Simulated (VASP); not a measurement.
All values below come from PBE GGA, VASP's PBE PAW potentials (set 64) (plane waves; VASP).

A VASP calculation is set up with these files.

**INCAR**
```
PREC = Accurate
LWAVE = .FALSE.
LREAL = .FALSE.   ! projection in real space or not
SIGMA = 0.1   ! width (eV)
ENCUT = 300
ISMEAR = -1   ! Fermi-Dirac
LASPH = .TRUE.   ! aspherical one-centre terms
EDIFF = 1E-6   ! SCF stop (eV)
GGA = PE   ! PBE
NELM = 100   ! most electronic steps
ALGO = Normal
SYSTEM = HfSi2
ISIF = 2
LCHARG = .FALSE.
LMAXMIX = 6
```

### POSCAR
```
HfSi2
7.358690
  0.2499182599  -1.0000000000   0.0000000000
  0.2499182599   1.0000000000   0.0000000000
  0.0000000000   0.0000000000   0.5000873797
Hf Si
2 4
Cart
  0.2499182599  -0.7885200000   0.1250218449
  0.2499182599   0.7885200000   0.3750655348
  0.2499182599   0.4995800000   0.1250218449
  0.2499182599  -0.4995800000   0.3750655348
  0.2499182599   0.1056600000   0.3750655348
  0.2499182599  -0.1056600000   0.1250218449
```

File KPOINTS:
```
Automatic mesh
0
Gamma
6 6 6
0 0 0
```

POTCAR, in this order: Hf_pv Si (PBE.64 set). Program: vasp_std.

Output of the run:

**OSZICAR**
```
       N       E                     dE             d eps       ncg     rms          rms(c)
DAV:   1     0.865436706923E+02    0.86544E+02   -0.13320E+04  2440   0.965E+02
DAV:   2    -0.403584450879E+02   -0.12690E+03   -0.12361E+03  2808   0.234E+02
DAV:   3    -0.462755868911E+02   -0.59171E+01   -0.58190E+01  2976   0.384E+01
DAV:   4    -0.463704395691E+02   -0.94853E-01   -0.94380E-01  2766   0.560E+00
DAV:   5    -0.463723985372E+02   -0.19590E-02   -0.19580E-02  2956   0.663E-01    0.627E+01
DAV:   6    -0.450286519816E+02    0.13437E+01   -0.44637E+00  2630   0.913E+00    0.397E+01
DAV:   7    -0.449614373412E+02    0.67215E-01   -0.13574E+00  2752   0.612E+00    0.382E+00
DAV:   8    -0.449080163535E+02    0.53421E-01   -0.35296E-01  2690   0.284E+00    0.110E+00
DAV:   9    -0.449093450278E+02   -0.13287E-02   -0.22299E-02  2846   0.808E-01    0.637E-01
DAV:  10    -0.449088203346E+02    0.52469E-03   -0.33168E-03  2786   0.244E-01    0.359E-01
DAV:  11    -0.449088257086E+02   -0.53740E-05   -0.20217E-04  2852   0.752E-02    0.485E-02
DAV:  12    -0.449088235031E+02    0.22056E-05   -0.10183E-05  2878   0.174E-02    0.100E-02
DAV:  13    -0.449088229157E+02    0.58742E-06   -0.26026E-06  2332   0.909E-03
   1 F= -.44908823E+02 E0= -.44882247E+02  d E =-.531513E-01
```

### OUTCAR
```
------------------------ aborting loop because EDIFF is reached ----------------------------------------
  FORCE on cell =-STRESS in cart. coord.  units (eV):
  Direction    XX          YY          ZZ          XY          YZ          ZX
  --------------------------------------------------------------------------------------
  Total       -0.3985428     -1.1895441     -1.4631736      0.0000000      0.0000000      0.0000000
  in kB       -6.4107693    -19.1344391    -23.5359120      0.0000000      0.0000000      0.0000000
  external PRESSURE =     -16.3603735 kB  Pullay stress =       0.0000000 kB
  volume of cell :       99.60
      direct lattice vectors                 reciprocal lattice vectors
     1.839071000 -7.358690000  0.000000000     0.271876398 -0.067946876  0.000000000
     1.839071000  7.358690000  0.000000000     0.271876398  0.067946876  0.000000000
     0.000000000  0.000000000  3.679988000     0.000000000  0.000000000  0.271740017
  FREE ENERGIE OF THE ION-ELECTRON SYSTEM (eV)
  ---------------------------------------------------
  free  energy   TOTEN  =       -44.9088229157 eV

  energy  without entropy=      -44.8556716638  energy(sigma->0) =      -44.88224729
```
(Selected blocks of OUTCAR.)

At this cut-off the stress carries a Pulay error, which pulls relaxed volumes low.

The structure comes from a computed database's HfSi2 entry; how it stands against other phases isn't given here. The cell was not relaxed at this level.
